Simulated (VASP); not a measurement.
All values below come from PBE GGA, VASP's PBE PAW potentials (set 64) (plane waves; VASP 6.6.1).

A VASP calculation is set up with these files.

**INCAR**
```
LWAVE = F
IDIPOL = 3
ENCUT = 450   # plane-wave cut-off (eV)
DIPOL = 0.5 0.5 0.5
NELM = 100
LCHARG = F
ISMEAR = 1   # Methfessel-Paxton
LASPH = T   # aspherical one-centre terms
LREAL = F   # projection in real space or not
GGA = PE   # PBE
PREC = Normal
LDIPOL = T
LORBIT = 11   # lm-projected
NELMIN = 4
EDIFF = 1E-6
LMAXMIX = 6
SIGMA = 0.1
LVHAR = T
ALGO = Normal   # blocked Davidson
SYSTEM = HfN(110) slab
```

**KPOINTS**
```
Automatic mesh
0
Gamma
9 6 1
0 0 0
```

**POSCAR**
```
HfN(110) slab
1.0
  3.2062957371   0.0000000000   0.0000000000
  0.0000000000   4.5343864212   0.0000000000
  0.0000000000   0.0000000000  24.6666287565
Hf N
6 6
Cart
  0.0000000000   0.0000000000   8.4100325884
  1.6031478686   2.2671932106   9.8370791796
  0.0000000000   0.0000000000  11.5027382167
  1.6031478686   2.2671932106  13.1638905398
  0.0000000000   0.0000000000  14.8295495769
  1.6031478686   2.2671932106  16.2565961681
  1.6031478686   0.0000000000   9.9006954857
  0.0000000000   2.2671932106   8.4055698477
  1.6031478686   0.0000000000  13.1298732238
  0.0000000000   2.2671932106  11.5367555327
  1.6031478686   0.0000000000  16.2610589088
  0.0000000000   2.2671932106  14.7659332708
```

POTCAR, in this order: Hf_pv N (PBE.64 set). Program: vasp_std. Read from the step before: WAVECAR.

What will the output report for the number of irreducible k-points (NKPTS), largest plane-wave count, number of space-group operations, FFT grid (NGX, NGY, NGZ)?

```
Item                                            Value
--------------------------------------  -------------
number of irreducible k-points (NKPTS)             20
largest plane-wave count                         7824
number of space-group operations                    8
FFT grid (NGX, NGY, NGZ)                18 × 24 × 128
```

The cell is a thin slab with vacuum, built from HfN (rock salt): (110) face.
